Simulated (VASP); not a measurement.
Level of theory: PBEsol GGA, VASP's PBE PAW potentials (set 64) (plane waves; VASP). For the alloy's cell: Numerical set-up: 520 eV cut-off, 9×9×3 Γ-centred mesh, tetrahedra with Blöchl corrections, potentials In_d N Al.

```json
[
 {"end member": "AlN (zinc blende)", "E (eV/atom)": "-7.8057", "V (Å³/atom)": "10.49", "gap (eV)": "3.18"},
 {"end member": "InN (zinc blende)", "E (eV/atom)": "-5.7788", "V (Å³/atom)": "15.52", "gap (eV)": "0.00"}
]
```

An ordered cell with a fraction 0.75 of the second end member relaxes to

AlIn3N4 is modelled in the trigonal space group R3m, hexagonal axes (No. 160), Pearson symbol hR8. Cell: a = 3.415 Å, b = 3.415 Å, c = 33.756 Å, α = 90.00°, β = 90.00°, γ = 120.00°. In1 on 3a has 4 N at 2.129–2.184 Å (tetrahedral). In2 on 3a is coordinated by 4 N at 2.126–2.144 Å (tetrahedral). In3 on 3a sees 4 N at 2.126–2.141 Å (tetrahedral). N1 on 3a has 4 In at 2.129–2.144 Å (tetrahedral). N2 on 3a sees 4 In at 2.126–2.141 Å (tetrahedral). N3 on 3a sees 1 Al at 1.866 Å and 3 In at 2.126 Å (tetrahedral). N4 on 3a is surrounded by 3 Al at 2.040 Å and 1 In at 2.184 Å (tetrahedral). Al on 3a sees 1 N at 1.866 Å and 3 N at 2.040 Å (tetrahedral). (Neighbours: up to the widest gap in distance over summed covalent radii, below 1.35, at either atom; cation-cation and far metal-metal contacts left out.)
(The calculation used a cell of 8 atoms; values per cell refer to that cell.)

Unless said otherwise, spin-orbit coupling is left out, though it shifts the bands of the heavy elements here.

Task: Estimate the mixing energy, the deviation from a linear volume and the gap.

Result: Its energy is -6.2031 eV/atom, so the mixing energy is 82 meV/atom. The volume of 14.21 Å³/atom lies -0.4 % from the linear mean. The cell is gapped, 0.08 eV.
